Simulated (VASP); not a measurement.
```yaml
crystal:
  lattice:
    - [0.00000, 3.10080, 3.10080]
    - [3.10080, 0.00000, 3.10080]
    - [3.10080, 3.10080, 0.00000]
  atoms:
    - { symbol: Hg, position: [0.00000, 0.00000, 0.00000] }
    - { symbol: Se, position: [0.25000, 0.25000, 0.25000] }
```

Method: PBE GGA, VASP's PBE PAW potentials (set 64) (plane waves; VASP). Run with 400 eV cut-off, 7×7×7 Γ-centred mesh, second-order Methfessel-Paxton smearing of 0.050 eV, potentials Hg Se.

**Question.** Give the stress tensor in GPa (positive for a compressed cell).

**Answer.** 
```
1.51  0.00  0.00
0.00  1.51  0.00
0.00  0.00  1.51
```
The pressure is its mean diagonal, 1.51 GPa.

The compound is HgSe in the zinc blende structure. The cell was not relaxed at this level. The run is one of a series of settings (ISMEAR = 2 against the base run), some of them coarse on purpose.
